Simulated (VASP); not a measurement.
# BeReO3 (Pm-3m) in VASP: further runs

The runs below take BeReO3 through single point, with PBEsol.

Everything below comes from runs of VASP 6.6.1. Logs are shortened: lines on timing, memory, paths and dates and some standing lists are left out, and cuts for length are marked.

### Step 1. The cell of the first run

The structure is cubic, space group Pm-3m (No. 221). Conventional cell: a = 3.806 Å, b = 3.806 Å, c = 3.806 Å, α = 90.00°, β = 90.00°, γ = 90.00°. Be (site symmetry m-3m) has 12 O at 2.69 Å and 8 Re at 3.30 Å within 3.5 Å. Re (site symmetry m-3m) has 6 O at 1.90 Å within 2.5 Å. O (site symmetry 4/mmm) has 2 Re at 1.90 Å within 2.5 Å.

### Step 2. Single point, PBEsol

File INCAR:

```
PREC     = Accurate       # precision mode
ENCUT    = 600            # plane-wave cutoff, eV
EDIFF    = 1E-6           # SCF threshold, eV
ISMEAR   = -1             # smearing method
SIGMA    = 0.1            # smearing width, eV
LREAL    = F              # projectors in reciprocal space
LASPH    = T              # aspherical terms in the spheres
NELM     = 120            # most SCF steps
ALGO     = Normal         # electronic algorithm
ISIF     = 2              # what is computed and relaxed
LWAVE    = F              # write WAVECAR
LCHARG   = F              # write CHGCAR
GGA      = PS             # functional
NBANDS   = 22             # bands
GGA_COMPAT= F
```

File KPOINTS:

```
regular mesh
0
Gamma
  7 7 7
```

File POSCAR:

```
BeReO3
1.0
    3.8055785442      0.0000000000      0.0000000000
    0.0000000000      3.8055785442      0.0000000000
    0.0000000000      0.0000000000      3.8055785442
Be Re O
1 1 3
Direct
    0.0000000000      0.0000000000      0.0000000000
    0.5000000000      0.5000000000      0.5000000000
    0.5000000000      0.5000000000      0.0000000000
    0.0000000000      0.5000000000      0.5000000000
    0.5000000000      0.0000000000      0.5000000000
```

Potentials or basis: VASP PAW PBE potentials, release 64 (Be, Re, O).

Run with:

```sh
> cat potpaw_PBE.64/Be/POTCAR potpaw_PBE.64/Re/POTCAR potpaw_PBE.64/O/POTCAR > POTCAR
> mpirun -np 1 vasp_std > vasp.out
```

OUTCAR:

```text
PREC = Accurate
   ENCUT = 600
   EDIFF = 1E-6
   ISMEAR = -1
   LREAL = F
   LASPH = T
   NELM = 120
   ISIF = 2
   GGA = PS

 ion  position               nearest neighbor table
   1  0.000  0.000  0.000-
   2  0.500  0.500  0.500-   3 1.90   4 1.90   5 1.90   3 1.90   5 1.90   4 1.90
   3  0.500  0.500  0.000-   2 1.90   2 1.90
   4  0.000  0.500  0.500-   2 1.90   2 1.90
   5  0.500  0.000  0.500-   2 1.90   2 1.90

  LATTYP: Found a simple cubic cell.
 ALAT       =     3.8055785442

  Lattice vectors:

 A1 = (   3.8055785442,   0.0000000000,   0.0000000000)
 A2 = (   0.0000000000,   3.8055785442,   0.0000000000)
 A3 = (   0.0000000000,   0.0000000000,   3.8055785442)

Analysis of symmetry for initial positions (statically):
=====================================================================
 Subroutine PRICEL returns:
 Original cell was already a primitive cell.

 Routine SETGRP: Setting up the symmetry group for a
 simple cubic supercell.

 Subroutine GETGRP returns: Found 48 space group operations
 (whereof 48 operations were pure point group operations)
 out of a pool of 48 trial point group operations.

The static configuration has the point symmetry O_h .

Analysis of symmetry for dynamics (positions and initial velocities):
=====================================================================
 Subroutine PRICEL returns:
 Original cell was already a primitive cell.

 Routine SETGRP: Setting up the symmetry group for a
 simple cubic supercell.

 Subroutine GETGRP returns: Found 48 space group operations
 (whereof 48 operations were pure point group operations)
 out of a pool of 48 trial point group operations.

The dynamic configuration has the point symmetry O_h .

 Subroutine INISYM returns: Found 48 space group operations
 (whereof 48 operations are pure point group operations),
 and found     1 'primitive' translations

----------------------------------------------------------------------------------------

                                     Primitive cell

  volume of cell :      55.1140

  direct lattice vectors                    reciprocal lattice vectors
     3.805578544  0.000000000  0.000000000     0.262772135  0.000000000  0.000000000
[... 77 lines left out ...]
 SYSTEM =  unknown system
   PREC   = accura    normal or accurate (medium, high low for compatibility)
   ISTART =      0    job   : 0-new  1-cont  2-samecut
   ICHARG =      2    charge: 1-file 2-atom 10-const
   ISPIN  =      1    spin polarized calculation?
   LNONCOLLINEAR =      F non collinear calculations
   LSORBIT =      F    spin-orbit coupling
   LASPH  =      T    aspherical Exc in radial PAW
   ENCUT  =  600.0 eV  44.10 Ry    6.64 a.u.   7.60  7.60  7.60*2*pi/ulx,y,z
   NELM   =    120;   NELMIN=  2; NELMDL= -5     # of ELM steps
   EDIFF  = 0.1E-05   stopping-criterion for ELM
   LREAL  =      F    real-space projection
[... 7 lines left out ...]
   TEBEG  =    0.0;   TEEND  =   0.0 temperature during run
   PSTRESS=    0.0 pullay stress
   NELECT =      27.0000    total number of electrons
   NUPDOWN=      -1.0000    fix difference up-down
   EMIN   =  10.00;   EMAX   =-10.00  energy-range for DOS
   EFERMI =   0.00;   METHOD = LEGACY
   ISMEAR =    -1;   SIGMA  =   0.10  broadening in eV -4-tet -1-fermi 0-gaus
   EFERMI_NEDOS =   21; number of points for ismear=-14 and -15
   IALGO  =     38    algorithm
   IMIX   =      4    mixing-type and parameters
     AMIX     =   0.40;   BMIX     =  1.00
     AMIX_MAG =   1.60;   BMIX_MAG =  1.00
  volume/ion in A,a.u.               =      11.02        74.39
  Fermi-wavevector in a.u.,A,eV,Ry     =   1.290552  2.438789 22.660824  1.665524
  Thomas-Fermi vector in A             =   2.422376
   LORBIT       =      0    0 simple, 1 ext, 2 COOP (PROOUT), +10 PAW based schemes
   GGA     = PS    functional components
   LHFCALC =     F    Hartree Fock is set to
   AEXX    =    0.0000 exact exchange contribution
   IVDW    =     0    specifies the selected vdW correction
   LEPSILON=     F    determine dielectric tensor
   LRPA    =     F    only Hartree local field effects (RPA)
 non-spin polarized calculation
  energy-cutoff  :      600.00
  volume of cell :       55.11
 maximum number of plane-waves:      1850
   NGX = 15   NGY = 15   NGZ = 15

 number of electron      27.0000019 magnetization

 Free energy of the ion-electron system (eV)
  ---------------------------------------------------
  ext. energy  EPLUGINS =         0.00000000
  ---------------------------------------------------
  free energy    TOTEN  =       -36.26149245 eV

  energy without entropy =      -36.16985236  energy(sigma->0) =      -36.21567241

 E-fermi :   5.4577     XC(G=0): -11.1593

 val. band max:        5.3655903910   @ k =   0.2857   0.2857   0.0000
 cond. band min:       5.4942522512   @ k =   0.2857   0.1429   0.1429
 fundamental gap:      0.1286618602
 Fermi energy:         5.4576584736

 k-point     1 :       0.0000    0.0000    0.0000
  band No.  band energies     occupation
      1     -16.0122      2.00000
      2     -14.9216      2.00000
      3     -14.9216      2.00000
      4      -1.1120      2.00000
      5      -1.1120      2.00000
      6      -1.1120      2.00000
[... 489 lines left out ...]
     21      14.1224      0.00000
     22      15.1997      0.00000

------------------------ aborting loop because EDIFF is reached ----------------------------------------

  FORCE on cell =-STRESS in cart. coord.  units (eV):
  Direction    XX          YY          ZZ          XY          YZ          ZX
  --------------------------------------------------------------------------------------
  -------------------------------------------------------------------------------------
  Total        2.7159246      2.7159246      2.7159246     -0.0000000     -0.0000000      0.0000000
  in kB       78.9525610     78.9525610     78.9525610     -0.0000000     -0.0000000      0.0000000
  external PRESSURE =      78.9525610 kB  Pullay stress =       0.0000000 kB

 VOLUME and BASIS-vectors are now :
 -----------------------------------------------------------------------------
  energy-cutoff  :      600.00
  volume of cell :       55.11
      direct lattice vectors                 reciprocal lattice vectors
     3.805578544  0.000000000  0.000000000     0.262772135  0.000000000  0.000000000
     0.000000000  3.805578544  0.000000000     0.000000000  0.262772135  0.000000000
     0.000000000  0.000000000  3.805578544     0.000000000  0.000000000  0.262772135

 POSITION                                       TOTAL-FORCE (eV/Angst)
 -----------------------------------------------------------------------------------
      0.00000      0.00000      0.00000         0.000000      0.000000      0.000000
      1.90279      1.90279      1.90279         0.000000      0.000000      0.000000
      1.90279      1.90279      0.00000         0.000000      0.000000      0.000000
      0.00000      1.90279      1.90279         0.000000      0.000000      0.000000
      1.90279      0.00000      1.90279         0.000000      0.000000      0.000000
 -----------------------------------------------------------------------------------
    total drift:                                0.000000      0.000000     -0.000000

  FREE ENERGIE OF THE ION-ELECTRON SYSTEM (eV)
  ---------------------------------------------------
  free  energy   TOTEN  =       -36.2614924490 eV

  energy  without entropy=      -36.1698523630  energy(sigma->0) =      -36.21567241
```

stdout:

```text
POSCAR found type information on POSCAR BeReO
 POSCAR found :  3 types and       5 ions
 scaLAPACK will be used
 -----------------------------------------------------------------------------
|                                                                             |
|                                                                             |
|     You enforced a specific xc type in the INCAR file but a different       |
|     I HOPE YOU KNOW WHAT YOU ARE DOING!                                     |
|                                                                             |
 -----------------------------------------------------------------------------

 LDA part: xc-table for (Slater+PW92), standard interpolation
 POSCAR, INCAR and KPOINTS ok, starting setup
 FFT: planning ... GRIDC
 FFT: planning ... GRID_SOFT
 FFT: planning ... GRID
 WAVECAR not read
 entering main loop
```

It took 78 s on 1 thread of Intel Xeon 8259CL, shared host; peak memory 0.19 GiB.

What came out:

```yaml
Free_energy: -36.2615 eV
Pressure: 7.9 GPa
Band_gap_on_the_k_mesh: zero (an odd number of electrons rules out a gap without spin polarisation)
```

Caveat: the cell stands under pressure; the PAW data sets were made with another functional, which shifts forces and pressure a little; spin-orbit coupling is left out, which moves the levels of the heavy elements; an odd number of electrons without spin polarisation forces a metal; a magnetic or distorted state may lie lower.

### Step 3. Single point, PBEsol

This run uses another cell than the first one, of 11.19 Å³/atom.

File INCAR:

```
SYSTEM = BeReO3
  PREC = Accurate
  ENCUT = 600
  EDIFF = 1E-6
  ISMEAR = -1
  SIGMA = 0.1
  LREAL = .FALSE.
  LASPH = .TRUE.
  NELM = 120
  ALGO = Normal
  ISIF = 2
  LWAVE = .FALSE.
  LCHARG = .FALSE.
  GGA = PS
  NBANDS = 22
  GGA_COMPAT = .FALSE.
```

File KPOINTS:

```
regular mesh
0
G
  7 7 7
  0 0 0
```

POSCAR: that of step 2 with these lines changed.

```diff
@@ -2,5 +2,5 @@
 1.0
-    3.8055785442      0.0000000000      0.0000000000
-    0.0000000000      3.8055785442      0.0000000000
-    0.0000000000      0.0000000000      3.8055785442
+    3.8247989639      0.0000000000      0.0000000000
+    0.0000000000      3.8247989639      0.0000000000
+    0.0000000000      0.0000000000      3.8247989639
 Be Re O
```

Potentials or basis: VASP PAW PBE potentials, release 64 (Be, Re, O).

Run with:

```sh
> cat potpaw_PBE.64/Be/POTCAR potpaw_PBE.64/Re/POTCAR potpaw_PBE.64/O/POTCAR > POTCAR
> mpirun -np 1 vasp_std > vasp.out
```

It took 74 s on 1 thread of Intel Xeon 8259CL, shared host; peak memory 0.19 GiB.

It converged, with:

- Free energy: -36.2941 eV
- Pressure: 3.9 GPa
- Band gap on the k mesh: zero (an odd number of electrons rules out a gap without spin polarisation)

Levels at points of the mesh, in eV from the Fermi level:
| k point | band 9 | band 10 | band 11 | band 12 | band 13 | band 14 | band 15 | band 16 | band 17 | band 18 |
| --- | --- | --- | --- | --- | --- | --- | --- | --- | --- | --- |
| (0.00, 0.00, 0.00) | -4.13 | -3.97 | -3.97 | -3.97 | -2.47 | -2.47 | -2.47 | -1.96 | 2.10 | 2.10 |

Caveat: the cell stands under pressure; the PAW data sets were made with another functional, which shifts forces and pressure a little; spin-orbit coupling is left out, which moves the levels of the heavy elements; an odd number of electrons without spin polarisation forces a metal; a magnetic or distorted state may lie lower.

### Step 4. Single point, PBEsol

This run uses another cell than the first one, of 11.19 Å³/atom.

File INCAR:

```
PREC = Accurate
ENCUT = 600
EDIFF = 1E-6
ISMEAR = -1
SIGMA = 0.1
LREAL = False
LASPH = True
NELM = 120
ALGO = Normal
ISIF = 2
LWAVE = False
LCHARG = True
GGA = PS
LELF = True
LVHAR = True
NBANDS = 22
GGA_COMPAT = False
```

File KPOINTS:

```
Automatic mesh
0
Gamma
  8 8 8
```

POSCAR is that of step 3.

Run with:

```sh
> cat potpaw_PBE.64/Be/POTCAR potpaw_PBE.64/Re/POTCAR potpaw_PBE.64/O/POTCAR > POTCAR
> mpirun -np 1 vasp_std > vasp.out
```

Wall time 1.8 min (1 thread of Intel Xeon 8259CL, shared host); peak memory 0.21 GiB.

It converged, with:

| Item | Value |
| --- | --- |
| Free energy | -36.3156 eV |
| Pressure | 3.7 GPa |
| Band gap on the k mesh | zero (an odd number of electrons rules out a gap without spin polarisation) |

Levels at points of the mesh, in eV from the Fermi level:
```
           k point  band 11  band 12  band 13  band 14  band 15  band 16
(0.00, 0.00, 0.00)    -3.98    -3.98    -2.48    -2.48    -2.48    -1.96
(0.50, 0.00, 0.00)    -3.96    -3.96    -2.41     0.89     0.89     1.00
(0.50, 0.50, 0.00)    -5.20    -2.97     0.44     0.91     0.91     2.34
(0.50, 0.50, 0.50)    -2.95    -2.95    -1.01     1.77     1.77     1.77
```

Caveat: the cell stands under pressure; the PAW data sets were made with another functional, which shifts forces and pressure a little; spin-orbit coupling is left out, which moves the levels of the heavy elements; an odd number of electrons without spin polarisation forces a metal; a magnetic or distorted state may lie lower.

### Step 5. Overview

| cell | k mesh | gap on the mesh (eV) | pressure (GPa) |
| --- | --- | --- | --- |
| a = 3.806 Å, 5 atoms | 7 × 7 × 7 | none | 7.9 |
| a = 3.825 Å, 5 atoms | 7 × 7 × 7 | none | 3.9 |
| a = 3.825 Å, 5 atoms | 8 × 8 × 8 | none | 3.7 |

Alike in all rows: task single point; level PBEsol; potentials or basis VASP PAW PBE potentials, release 64 (Be, Re, O); no spin polarisation; cutoff (eV) 600; smearing fermi-dirac 0.1 eV.

Caveats: the cell stands under pressure; the PAW data sets were made with another functional, which shifts forces and pressure a little; spin-orbit coupling is left out, which moves the levels of the heavy elements; an odd number of electrons without spin polarisation forces a metal; a magnetic or distorted state may lie lower.

Absolute energies hang on the potentials; compare differences alone.
